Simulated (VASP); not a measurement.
These are PBE GGA, VASP's PBE PAW potentials (set 64) (plane waves; VASP) values and carry that method's errors.

A VASP calculation is set up with these files.

**KPOINTS**
```
Automatic mesh
0
Gamma
  6 6 5
0 0 0
```

**POSCAR**
```
Ga
1
    2.1776880000    -3.7332670000     0.0000000000
    2.1776880000     3.7332670000     0.0000000000
    0.0000000000     0.0000000000     4.4766900000
Ga
4
Direct
  0.6557000000   0.3443000000   0.4154000000
  0.3443000000   0.6557000000   0.5846000000
  0.8443000000   0.1557000000   0.9154000000
  0.1557000000   0.8443000000   0.0846000000
```

**INCAR**
```
# general
SYSTEM  = Ga
PREC    = Accurate
ENCUT   = 300
LREAL   = .FALSE.
LASPH   = .TRUE.

# electronic loop
EDIFF   = 1E-6
NELM    = 100
ALGO    = Normal
LMAXMIX = 4

# smearing
ISMEAR  = 1
SIGMA   = 0.05

# functional
GGA     = PE

# ions
ISIF    = 2

# output
LWAVE   = .FALSE.
LCHARG  = .FALSE.
```

POTCAR, in this order: Ga_d (PBE.64 set). Program: vasp_std.

At this cut-off the stress carries a Pulay error, which pulls relaxed volumes low.

Q: Estimate the energy per atom (σ→0), pressure, largest force, band gap (on the k-mesh).

A: 
```json
{
 "energy per atom (σ→0)": "-2.866 eV/atom",
 "band gap (on the k-mesh)": "none (metal, semimetal or under 0.01 eV)",
 "pressure": "7.06 GPa",
 "largest_force": "0.062 eV/Å"
}
```

File OSZICAR:
```
...
DAV:   6    -0.114814543396E+02    0.85656E-01   -0.21992E-01  2859   0.685E+00    0.150E+00
DAV:   7    -0.114636966093E+02    0.17758E-01   -0.64809E-02  3486   0.298E+00    0.322E-01
DAV:   8    -0.114621961615E+02    0.15004E-02   -0.14827E-02  2621   0.143E+00    0.483E-02
DAV:   9    -0.114623569453E+02   -0.16078E-03   -0.11088E-03  2770   0.366E-01    0.270E-02
DAV:  10    -0.114623672123E+02   -0.10267E-04   -0.22857E-04  2755   0.172E-01    0.555E-03
DAV:  11    -0.114623680091E+02   -0.79674E-06   -0.37773E-05  2824   0.760E-02    0.438E-03
DAV:  12    -0.114623677865E+02    0.22262E-06   -0.82078E-06  2757   0.331E-02
   1 F= -.11462368E+02 E0= -.11462474E+02  d E =0.318060E-03
```

The structure is α-Ga (Cmce) from a computed database, with its cell scaled to a compressed volume, hence the large positive pressure; how it stands against other phases isn't given here. The cell was not relaxed at this level.
